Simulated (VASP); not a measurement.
# TiP (F-43m) in VASP: further runs

The runs below take TiP through single point, with PBE+U.

Program: VASP 6.6.1. These are calculated values, not measurements. Logs are shortened: lines on timing, memory, paths and dates and some standing lists are left out, and cuts for length are marked.

### Step 1. The cell of the first run

Symmetry: F-43m, No. 216, cubic system. Conventional cell: a = 5.626 Å, b = 5.626 Å, c = 5.626 Å, α = 90.00°, β = 90.00°, γ = 90.00°. Ti (site symmetry -43m) has 4 P at 2.44 Å within 3.2 Å. P (site symmetry -43m) has 4 Ti at 2.44 Å within 3.2 Å.

### Step 2. Single point, PBE+U, collinear spin, zero start

File INCAR:

```
  PREC = Accurate
  ENCUT = 500
  EDIFF = 1E-6
  ISMEAR = -1
  SIGMA = 0.0954
  LREAL = F
  LASPH = T
  NELM = 200
  ALGO = Normal
  ISIF = 2
  LWAVE = F
  LCHARG = T
  ISPIN = 2
  MAGMOM = 0 0
  LORBIT = 11
  LMAXMIX = 4
  LDAU = T
  LDAUTYPE = 2
  LDAUL = 2 -1
  LDAUU = 2.19 0
  LDAUJ = 0 0
  LDAUPRINT = 1
  GGA = PE
  LELF = T
  LVHAR = T
  NBANDS = 20
  GGA_COMPAT = F
```

File KPOINTS:

```
Automatic mesh
0
Gamma
  6 6 6
```

File POSCAR:

```
TiP
1.0
    0.0000000000      2.8129404000      2.8129404000
    2.8129404000      0.0000000000      2.8129404000
    2.8129404000      2.8129404000      0.0000000000
Ti P
1 1
Direct
    0.0000000000      0.0000000000      0.0000000000
    0.2500000000      0.2500000000      0.2500000000
```

Potentials or basis: VASP PAW PBE potentials, release 64 (Ti_sv, P).

On the command line:

```bash
cat potpaw_PBE.64/Ti_sv/POTCAR potpaw_PBE.64/P/POTCAR > POTCAR
mpirun -np 1 vasp_std > vasp.out
```

OUTCAR:

```text
PREC = Accurate
   ENCUT = 500
   EDIFF = 1E-6
   ISMEAR = -1
   LREAL = F
   LASPH = T
   NELM = 200
   ISIF = 2
   ISPIN = 2
   LORBIT = 11
   GGA = PE

 ion  position               nearest neighbor table
   1  0.000  0.000  0.000-   2 2.44   2 2.44   2 2.44   2 2.44
   2  0.250  0.250  0.250-   1 2.44   1 2.44   1 2.44   1 2.44

  LATTYP: Found a face centered cubic cell.
 ALAT       =     5.6258808000

  Lattice vectors:

 A1 = (   0.0000000000,   2.8129404000,   2.8129404000)
 A2 = (   2.8129404000,   0.0000000000,   2.8129404000)
 A3 = (   2.8129404000,   2.8129404000,   0.0000000000)

Analysis of symmetry for initial positions (statically):
=====================================================================
 Subroutine PRICEL returns:
 Original cell was already a primitive cell.

 Routine SETGRP: Setting up the symmetry group for a
 face centered cubic supercell.

 Subroutine GETGRP returns: Found 24 space group operations
 (whereof 24 operations were pure point group operations)
 out of a pool of 48 trial point group operations.

The static configuration has the point symmetry T_d .

Analysis of symmetry for dynamics (positions and initial velocities):
=====================================================================
 Subroutine PRICEL returns:
 Original cell was already a primitive cell.

 Routine SETGRP: Setting up the symmetry group for a
 face centered cubic supercell.

 Subroutine GETGRP returns: Found 24 space group operations
 (whereof 24 operations were pure point group operations)
 out of a pool of 48 trial point group operations.

The dynamic configuration has the point symmetry T_d .

Analysis of structural, dynamic, and magnetic symmetry:
=====================================================================
 Subroutine PRICEL returns:
 Original cell was already a primitive cell.

 Routine SETGRP: Setting up the symmetry group for a
 face centered cubic supercell.

 Subroutine GETGRP returns: Found 24 space group operations
 (whereof 24 operations were pure point group operations)
 out of a pool of 48 trial point group operations.

[... 161 lines left out ...]
  o =  0.2461  v =  0.0000 -0.4016  0.0000  0.9158 -0.0000  0.0000  0.0000  0.0000  0.0000  0.0000      0.0000  0.0000  0.0000  0.0000  0.0000  0.0000  0.0000  0.0000  0.0000  0.0000
  o =  0.2461  v =  0.0000 -0.9158 -0.0000 -0.4016  0.0000  0.0000  0.0000  0.0000  0.0000  0.0000      0.0000  0.0000  0.0000  0.0000  0.0000  0.0000  0.0000  0.0000  0.0000  0.0000
  o =  0.2461  v =  1.0000  0.0000  0.0000  0.0000  0.0000  0.0000  0.0000  0.0000  0.0000  0.0000      0.0000  0.0000  0.0000  0.0000  0.0000  0.0000  0.0000  0.0000  0.0000  0.0000
  o =  0.2461  v =  0.0000  0.0000  0.0000  0.0000  0.0000  0.0000 -0.9076  0.0000 -0.4197 -0.0000      0.0000  0.0000  0.0000  0.0000  0.0000  0.0000  0.0000  0.0000  0.0000  0.0000
  o =  0.2461  v =  0.0000  0.0000  0.0000  0.0000  0.0000  0.0000 -0.4197  0.0000  0.9076 -0.0000      0.0000  0.0000  0.0000  0.0000  0.0000  0.0000  0.0000  0.0000  0.0000  0.0000
  o =  0.2461  v =  0.0000  0.0000  0.0000  0.0000  0.0000  1.0000  0.0000  0.0000  0.0000  0.0000      0.0000  0.0000  0.0000  0.0000  0.0000  0.0000  0.0000  0.0000  0.0000  0.0000

 number of electron      17.0000007 magnetization       0.0000042

 Free energy of the ion-electron system (eV)
  ---------------------------------------------------
  ext. energy  EPLUGINS =         0.00000000
  ---------------------------------------------------
  free energy    TOTEN  =       -12.65838833 eV

  energy without entropy =      -12.61267713  energy(sigma->0) =      -12.63553273

 E-fermi :   5.3950     XC(G=0):  -9.6005

 val. band max:        5.3239735938   @ k =   0.5000   0.3333   0.1667
 cond. band min:       5.4693988041   @ k =   0.3333   0.1667   0.0000
 fundamental gap:      0.1454252103
 Fermi energy:         5.3950100551

 spin component 1

 k-point     1 :       0.0000    0.0000    0.0000
  band No.  band energies     occupation
      1     -52.8378      1.00000
      2     -29.0527      1.00000
      3     -29.0527      1.00000
      4     -29.0527      1.00000
      5      -5.7251      1.00000
      6       2.6556      1.00000
[... 344 lines left out ...]
      6       1.4770      1.00000
[... 12 lines left out ...]
     19      18.9468      0.00000
     20      19.2930      0.00000
 Fermi energy:         5.3950100551

 spin component 2

 k-point     1 :       0.0000    0.0000    0.0000
  band No.  band energies     occupation
      1     -52.8378      1.00000
      2     -29.0527      1.00000
      3     -29.0527      1.00000
      4     -29.0527      1.00000
      5      -5.7251      1.00000
      6       2.6556      1.00000
[... 357 lines left out ...]
     19      18.9468      0.00000
     20      19.2903      0.00000

------------------------ aborting loop because EDIFF is reached ----------------------------------------

  FORCE on cell =-STRESS in cart. coord.  units (eV):
  Direction    XX          YY          ZZ          XY          YZ          ZX
  --------------------------------------------------------------------------------------
  -------------------------------------------------------------------------------------
  Total       -0.4813497     -0.4813497     -0.4813497      0.0000000      0.0000000      0.0000000
  in kB      -17.3244606    -17.3244606    -17.3244606      0.0000000      0.0000000      0.0000000
  external PRESSURE =     -17.3244606 kB  Pullay stress =       0.0000000 kB

 VOLUME and BASIS-vectors are now :
 -----------------------------------------------------------------------------
  energy-cutoff  :      500.00
  volume of cell :       44.52
      direct lattice vectors                 reciprocal lattice vectors
     0.000000000  2.812940400  2.812940400    -0.177749945  0.177749945  0.177749945
     2.812940400  0.000000000  2.812940400     0.177749945 -0.177749945  0.177749945
     2.812940400  2.812940400  0.000000000     0.177749945  0.177749945 -0.177749945

 POSITION                                       TOTAL-FORCE (eV/Angst)
 -----------------------------------------------------------------------------------
      0.00000      0.00000      0.00000        -0.000000     -0.000000     -0.000000
      1.40647      1.40647      1.40647         0.000000      0.000000      0.000000
 -----------------------------------------------------------------------------------
    total drift:                                0.000000      0.000000      0.000000

  FREE ENERGIE OF THE ION-ELECTRON SYSTEM (eV)
  ---------------------------------------------------
  free  energy   TOTEN  =       -12.6583883271 eV

  energy  without entropy=      -12.6126771270  energy(sigma->0) =      -12.63553273

 total charge

# of ion       s       p       d       tot
------------------------------------------
    1        2.198   6.120   1.788  10.105
    2        1.035   1.572   0.000   2.607
--------------------------------------------------
tot          3.233   7.691   1.788  12.712

 magnetization (x)

# of ion       s       p       d       tot
------------------------------------------
    1       -0.000  -0.000   0.000   0.000
    2        0.000  -0.000   0.000   0.000
--------------------------------------------------
tot         -0.000  -0.000   0.000   0.000
```

OSZICAR:

```text
N       E                     dE             d eps       ncg     rms          rms(c)
DAV:   1     0.137827507631E+03    0.13783E+03   -0.74362E+03  1280   0.813E+02
DAV:   2    -0.611082207856E+01   -0.14394E+03   -0.13526E+03  1304   0.252E+02
DAV:   3    -0.157741599732E+02   -0.96633E+01   -0.94991E+01  1660   0.657E+01
DAV:   4    -0.161019421689E+02   -0.32778E+00   -0.32686E+00  1676   0.111E+01
DAV:   5    -0.161112327270E+02   -0.92906E-02   -0.92899E-02  1584   0.171E+00    0.114E+01
DAV:   6    -0.127471823477E+02    0.33641E+01   -0.80199E+00  1576   0.303E+01    0.514E+00
DAV:   7    -0.126429388524E+02    0.10424E+00   -0.13220E+00  1448   0.112E+01    0.316E+00
DAV:   8    -0.126790194462E+02   -0.36081E-01   -0.14899E-01  1652   0.388E+00    0.140E+00
DAV:   9    -0.126581560375E+02    0.20863E-01   -0.84168E-02  1480   0.326E+00    0.288E-01
DAV:  10    -0.126585751617E+02   -0.41912E-03   -0.69167E-03  1460   0.833E-01    0.298E-01
DAV:  11    -0.126584730975E+02    0.10206E-03   -0.19197E-03  1592   0.343E-01    0.252E-01
DAV:  12    -0.126583874679E+02    0.85630E-04   -0.16125E-04  1432   0.104E-01    0.274E-02
DAV:  13    -0.126583883271E+02   -0.85928E-06   -0.82315E-06  1536   0.204E-02
   1 F= -.12658388E+02 E0= -.12635533E+02  d E =-.457112E-01  mag=     0.0000
```

Run time: 50 s. Hardware: 1 thread of Intel Xeon 8259CL, shared host; peak memory 0.16 GiB.

Results:

```yaml
Free_energy: -12.6584 eV
Pressure: -1.7 GPa
Net_moment: 0.00 μB per cell
Valence_electrons_inside_the_program's_atomic_spheres: Ti 10.11; P 2.61
```

Levels at points of the mesh, in eV from the Fermi level:
Spin up:
```
           k point  band 5  band 6  band 7  band 8  band 9  band 10  band 11  band 12
(0.00, 0.00, 0.00)  -11.12   -2.74   -2.74   -2.74    0.65     0.65     3.17     4.41
(0.50, 0.00, 0.00)  -10.06   -4.32   -2.44   -2.44    0.70     0.84     0.84     2.72
(0.50, 0.50, 0.00)   -9.71   -4.35   -2.06   -2.06   -0.73     1.01     1.24     1.24
```
Spin down:
| k point | band 4 | band 5 | band 6 | band 7 | band 8 | band 9 | band 10 | band 11 | band 12 | band 13 |
| --- | --- | --- | --- | --- | --- | --- | --- | --- | --- | --- |
| (0.00, 0.00, 0.00) | -34.45 | -11.12 | -2.74 | -2.74 | -2.74 | 0.65 | 0.65 | 3.17 | 4.41 | 4.41 |
| (0.50, 0.00, 0.00) | -34.45 | -10.06 | -4.32 | -2.44 | -2.44 | 0.70 | 0.84 | 0.84 | 2.72 | 2.72 |
| (0.50, 0.50, 0.00) | -34.46 | -9.71 | -4.35 | -2.06 | -2.06 | -0.73 | 1.01 | 1.24 | 1.24 | 1.30 |

Eigenvalues of the final occupation matrices:
| site | spin | trace | eigenvalues |
| --- | --- | --- | --- |
| site 1 d | 1 | 0.90 | 0.08 0.08 0.25 0.25 0.25 |
| site 1 d | 2 | 0.90 | 0.08 0.08 0.25 0.25 0.25 |

Caveat: no moment was typed at the start, so none could form; the U is typed as a test and isn't derived for this compound.

### Step 3. Single point, PBE+U, collinear spin

File INCAR:

```
PREC     = Accurate       # precision mode
ENCUT    = 500            # plane-wave cutoff, eV
EDIFF    = 1E-6           # SCF threshold, eV
ISMEAR   = 1              # smearing method
SIGMA    = 0.001          # smearing width, eV
LREAL    = F              # projectors in reciprocal space
LASPH    = T              # aspherical terms in the spheres
NELM     = 200            # most SCF steps
ALGO     = Normal         # electronic algorithm
ISIF     = 2              # what is computed and relaxed
LWAVE    = F              # write WAVECAR
LCHARG   = F              # write CHGCAR
ISPIN    = 2              # spin polarisation
MAGMOM   = 0.86 -0.12     # initial moments
LORBIT   = 11             # projections on sites
LMAXMIX  = 4              # l up to which the mixer works
LDAU     = T              # DFT+U
LDAUTYPE = 2            
LDAUL    = 2 -1           # shell
LDAUU    = 2.19 0         # U, eV
LDAUJ    = 0 0          
LDAUPRINT= 1            
GGA      = PE             # functional
NBANDS   = 20             # bands
GGA_COMPAT= F
```

KPOINTS is that of step 2.

POSCAR is that of step 2.

Potentials or basis: VASP PAW PBE potentials, release 64 (Ti_sv, P).

On the command line:

```bash
cat potpaw_PBE.64/Ti_sv/POTCAR potpaw_PBE.64/P/POTCAR > POTCAR
mpirun -np 1 vasp_std > vasp.out
```

Run time: 45 s. Hardware: 1 thread of Intel Xeon 8259CL, shared host; peak memory 0.16 GiB.

It converged, with:

- Free energy: -12.6325 eV
- Pressure: -1.6 GPa
- Net moment: 0.19 μB per cell
- Site moments: Ti +0.16; P -0.02 μB
- Valence electrons inside the program's atomic spheres: Ti 10.11; P 2.61

Levels at points of the mesh, in eV from the Fermi level:
Spin up:
| k point | band 5 | band 6 | band 7 | band 8 | band 9 | band 10 | band 11 | band 12 |
| --- | --- | --- | --- | --- | --- | --- | --- | --- |
| (0.00, 0.00, 0.00) | -11.14 | -2.78 | -2.78 | -2.78 | 0.51 | 0.51 | 3.13 | 4.36 |
| (0.50, 0.00, 0.00) | -10.07 | -4.35 | -2.49 | -2.49 | 0.62 | 0.70 | 0.70 | 2.65 |
| (0.50, 0.50, 0.00) | -9.72 | -4.39 | -2.09 | -2.09 | -0.80 | 0.89 | 1.14 | 1.16 |
Spin down:
| k point | band 6 | band 7 | band 8 | band 9 | band 10 | band 11 |
| --- | --- | --- | --- | --- | --- | --- |
| (0.00, 0.00, 0.00) | -2.72 | -2.72 | -2.72 | 0.76 | 0.76 | 3.20 |
| (0.50, 0.00, 0.00) | -4.31 | -2.42 | -2.42 | 0.77 | 0.94 | 0.94 |
| (0.50, 0.50, 0.00) | -4.33 | -2.05 | -2.05 | -0.68 | 1.09 | 1.30 |

Eigenvalues of the final occupation matrices:
```tsv
site	spin	trace	eigenvalues
site 1 d	1	0.98	0.11 0.11 0.26 0.26 0.26
site 1 d	2	0.83	0.06 0.06 0.23 0.23 0.23
```

Caveat: a moment this small can come from the mesh or the smearing; the U is typed as a test and isn't derived for this compound.
